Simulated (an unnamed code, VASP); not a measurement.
Two plane-wave programs on CaLuH5

File INCAR:

```
PREC     = Accurate       # precision mode
ENCUT    = 600            # plane-wave cutoff, eV
EDIFF    = 1E-6           # SCF threshold, eV
ISMEAR   = 0              # smearing method
SIGMA    = 0.1            # smearing width, eV
LREAL    = False          # projectors in reciprocal space
LASPH    = True           # aspherical terms in the spheres
NELM     = 100            # most SCF steps
ALGO     = Normal         # electronic algorithm
ISIF     = 3              # what is computed and relaxed
LWAVE    = False          # write WAVECAR
LCHARG   = False          # write CHGCAR
GGA      = PE             # functional
IBRION   = 2              # ionic algorithm
NSW      = 100            # ionic steps
EDIFFG   = -0.01          # ionic threshold
```

Contents of KPOINTS:

```
regular mesh
0
Gamma
  10 10 10
```

POSCAR

```
CaLuH5
1.0
    0.0000000000      3.3649253555      3.3649253555
    3.3649253555      0.0000000000      3.3649253555
    3.3649253555      3.3649253555      0.0000000000
Ca Lu H
1 1 5
Direct
    0.7500000000      0.7500000000      0.7500000000
    0.0000000000      0.0000000000      0.0000000000
    0.5000000000      0.5000000000      0.5000000000
    0.3814570663      0.8556288011      0.3814570663
    0.3814570663      0.3814570663      0.3814570663
    0.8556288011      0.3814570663      0.3814570663
    0.3814570663      0.3814570663      0.8556288011
```

Input for the unnamed code:

```yaml
crystal:
  lattice:
    - [0.0, 3.3649253555, 3.3649253555]
    - [3.3649253555, 0.0, 3.3649253555]
    - [3.3649253555, 3.3649253555, 0.0]
  atoms:
    - { symbol: Ca, position: [0.75, 0.75, 0.75] }
    - { symbol: Lu, position: [0.0, 0.0, 0.0] }
    - { symbol: H, position: [0.5, 0.5, 0.5] }
    - { symbol: H, position: [0.3814570663, 0.8556288011, 0.3814570663] }
    - { symbol: H, position: [0.3814570663, 0.3814570663, 0.3814570663] }
    - { symbol: H, position: [0.8556288011, 0.3814570663, 0.3814570663] }
    - { symbol: H, position: [0.3814570663, 0.3814570663, 0.8556288011] }
basis:
  ecutwfc: 420
kpoints:
  mp_grid: { grid: [10, 10, 10] }
hamiltonian:
  xc: pbe
scf:
  occupations: { method: gaussian, width: 0.1 }
output:
  forces: true
  stress: true
  eigenvalues: true
  write_density: true
  write_potential: true
  elf: true
  volumetric_format: npy
relax:
  adjacent_minimum: "off"
  f_tol: 0.01
  max_steps: 80
  cell: { stress_tol: 0.05 }
```

Alike in both runs: task relaxation of cell and atoms; functional PBE; k mesh 10 × 10 × 10; occupations gaussian, width 0.1 eV; no spin polarisation.

|  | VASP | unnamed code |
| --- | --- | --- |
| version | VASP 6.6.1 | unnamed code |
| potentials or method | VASP PAW PBE potentials, release 64 (Ca_sv, Lu, H) | scalar-relativistic, plane waves, PAW |
| plane-wave cutoff (eV) | 600 | 420 |
| valence electrons in the cell | 40 | 40 |

```tsv
	VASP	unnamed code	unnamed code less VASP
gap on the k mesh at the Fermi level, each at its own relaxed structure (eV)	none	none	-
relaxed volume (Å³/atom)	11.01	10.95	-0.060
relaxed cell length with the largest relative difference (Å)	4.777	4.769	-0.0086
```

A gap of «none» marks a metal or a gap that the smearing closes.

The runs have no spin-orbit coupling, so splittings on Lu are missing.

Time and hardware:

- unnamed code: 45 s of wall time on 1 thread of an Intel Xeon Platinum 8488C (Sapphire Rapids), started by `dft run input.yaml --threads 1 --pin off --max-ram 2048MiB --backend cpu --events-out ev --progress --plain --runs-dir out`.

Each run was timed once on a shared host, so it is rough. The unnamed code's time covers its whole relaxation, of 4 steps. The unnamed code was a development build.
